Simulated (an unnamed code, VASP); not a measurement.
# Cross-check of Hf13Ga12N12O26 (amorphous HfO2 against GaN(10-10), 10.6 A) between VASP and the unnamed code, part 2 of 2

Wanted: the spread between two codes on one cell, functional and k mesh. The structure shown is the start of the unnamed-code relaxation below; VASP solves that cell, so the two are compared at the walk's first step.

VASP 6.6.1 and the unnamed code.

So far: The structure; the unnamed code: relaxation, PBE.

**3. VASP: single point, PBE, start cell**

Level of this step: PBE; plane waves and PAW (Ga_d, N, Hf_pv, O) (VASP).

The same cell, functional, mesh and smearing now go to VASP, with its own data sets.

Lines of VASP's logs that name or quote its potential files are left out.

Input file INCAR:

```
SYSTEM = Hf13Ga12N12O26
PREC = Accurate
ENCUT = 520
EDIFF = 1E-06
NELM = 120
ISMEAR = -1
SIGMA = 0.025
LREAL = Auto
ALGO = Normal
GGA = PE
NBANDS = 592
LASPH = .TRUE.
LORBIT = 11
LWAVE = .FALSE.
LCHARG = .FALSE.
ISIF = 2
GGA_COMPAT = .FALSE.
EFERMI = MIDGAP
NCORE = 4
```

Input file POSCAR:

```
Hf13Ga12N12O26
1.0
   10.4600000000      0.0000000000      0.0000000000
    0.0000000000      9.6300000000      0.0000000000
    0.0000000000      0.0000000000     16.0956100000
Ga N Hf O
24 24 26 52
Direct
    0.0203441683      0.0056178609      0.2855002078
    0.2610420650      0.0063759086      0.0522316333
    0.0260707457      0.1690654206      0.1069173520
    0.2719980880      0.1687227414      0.2346975355
    0.0235086042      0.3370301142      0.2878611000
    0.2666634799      0.3373624091      0.0517408163
    0.0128011472      0.4968743510      0.1108376756
    0.2658221797      0.4975285566      0.2204079249
    0.0237093690      0.6662512980      0.2903089724
    0.2582791587      0.6737071651      0.0593391614
    0.0131453155      0.8308099688      0.1163484950
    0.2673040153      0.8321287643      0.2268568883
    0.5189579350      0.9962616822      0.2789518384
    0.7769502868      0.9920456906      0.0702427556
    0.5159847036      0.1613811007      0.1068303718
    0.7707170172      0.1695950156      0.2181029486
    0.5206978967      0.3324506750      0.2842886974
    0.7676290631      0.3419937695      0.0449874220
    0.5173422562      0.4914745587      0.1081972041
    0.7738432122      0.4939771547      0.2388415226
    0.5137667304      0.6502596054      0.2812506019
    0.7526577438      0.6647559709      0.0635577030
    0.5147609943      0.8255451713      0.1153606480
    0.7713193117      0.8283073728      0.2454395950
    0.0721128107      0.9913914849      0.0538221291
    0.3334034417      0.9919937695      0.2924524140
    0.0852390057      0.1700623053      0.2276894134
    0.3275143403      0.1692627207      0.1121920822
    0.0816921606      0.3377673936      0.0507529693
    0.3354206501      0.3447559709      0.2849472620
[... 90 atom lines left out ...]
    0.3324187380      0.6915576324      0.4702027447
    0.4365583174      0.0989511942      0.9471091807
    0.5320458891      0.9073208723      0.6545511478
    0.1927724665      0.4867497404      0.5313001495
    0.5797514340      0.0262201454      0.7973789126
    0.3707456979      0.5841121495      0.8072076796
```

Input file KPOINTS:

```
Automatic mesh
0
Gamma
1 1 1
0 0 0
```

PAW data sets: Ga_d, N, Hf_pv and O (PBE family, release 64).

Started as:

```console
> mpirun -np 16 vasp_gam
```

Numbers of over 12 decimals in the logs are rounded to 6 here.

Output:

```text
[banner, memory and clock lines left out]
running   16 mpi-ranks, on    1 nodes
[...]
LDA part: xc-table for (Slater+PW92), standard interpolation
 POSCAR, INCAR and KPOINTS ok, starting setup
[...]
entering main loop
       N       E                     dE             d eps       ncg     rms          rms(c)
DAV:   1     0.259228915727E+05    0.25923E+05   -0.40210E+05  1192   0.275E+03
DAV:   2     0.567758541478E+04   -0.20245E+05   -0.19345E+05  1184   0.878E+02
DAV:   3    -0.369946435742E+03   -0.60475E+04   -0.56437E+04  1632   0.356E+02
DAV:   4    -0.120767718145E+04   -0.83773E+03   -0.82619E+03  1656   0.135E+02
[...]
DAV:  19    -0.105397990973E+04   -0.23596E-05   -0.22936E-05  1416   0.187E-02    0.903E-03
DAV:  20    -0.105397991018E+04   -0.44421E-06   -0.11595E-05  1232   0.123E-02    0.481E-03
DAV:  21    -0.105397991014E+04    0.36176E-07   -0.29467E-06   968   0.924E-03
   1 F= -.10539799E+04 E0= -.10539799E+04  d E =-.541435E-14
```

Parts of OUTCAR (step 3):

```text
  FREE ENERGIE OF THE ION-ELECTRON SYSTEM (eV)
  ---------------------------------------------------
  free  energy   TOTEN  =     -1053.9799101415 eV

  energy  without entropy=    -1053.9799101415  energy(sigma->0) =    -1053.97991014
```

Harder data sets than Hf_pv exist (the GW ones), and pressures, volumes and forces can shift noticeably with them.

**4. Comparison**

Known differences besides the potentials themselves: the data sets hold 1420 valence electrons in the unnamed code (on its default PAW (the set named soft_2) files) and 1004 in VASP; the cutoff is 420 eV in the unnamed code and 520 eV in VASP (PREC = Accurate, projectors in real space). Total energies have different zeros and are not compared.

Forces on 9 of the 126 atoms, those with the largest forces and the largest differences (eV/Å; atoms numbered as in POSCAR):

```tsv
atom	unnamed code x, y, z	VASP x, y, z
Ga17	-0.066, 0.328, -0.964	-0.084, 0.340, -0.987
Hf56	-0.165, 0.184, 1.062	-0.179, 0.250, 1.006
Hf57	-0.044, 0.293, 0.967	-0.067, 0.298, 0.993
Hf60	0.061, 0.272, -1.022	-0.048, 0.250, -0.931
Hf63	-0.064, 0.198, -1.024	-0.137, 0.138, -0.836
Hf66	-0.118, -0.195, -1.025	-0.054, -0.157, -0.956
Hf68	-0.094, -0.011, 1.108	-0.124, -0.035, 0.999
O85	-0.274, -0.036, 0.883	-0.233, 0.126, 1.001
O95	0.007, 0.032, 0.578	0.087, -0.037, 0.727
```

The forces differ by 50 meV/Å r.m.s., which is 14.7 % of the r.m.s. force of 0.343 eV/Å (both taken over all components).

**5. What came out**

```json
{
 "r.m.s. force difference (single point, PBE, start cell)": "15 % of the r.m.s. force"
}
```

The r.m.s. force difference is 15 % of the r.m.s. force (single point, PBE, start cell), beyond the 3 % picked in this series as the mark of a large difference. The data sets hold unlike numbers of valence electrons (1420 in the unnamed code and 1004 in VASP), so part of the differences may come from the potentials. What causes the difference of the single point, PBE, start cell pair stays open here. VASP runs on this material, other cells and data sets included, that failed, so that no pair exists: single point, PBE (timeout). Such differences can come from data sets, numerical settings and the points named under the comparisons, not from the functional's error against experiment.

[Lines on the potential files, build, host, timing and source positions are cut from VASP's logs without a mark.]

[Logs are printed without paths, hosts, clocks, repeated set-up lines and the standing remarks that a program may print on its own settings, such as how far it seeks lower states.]

[Hosts, paths, dates, database ids (printed as entryN), source tags and the programs' standing remarks are cut or masked in the printed files.]

[VASP runs that did not converge can be left out without a line of their own.]
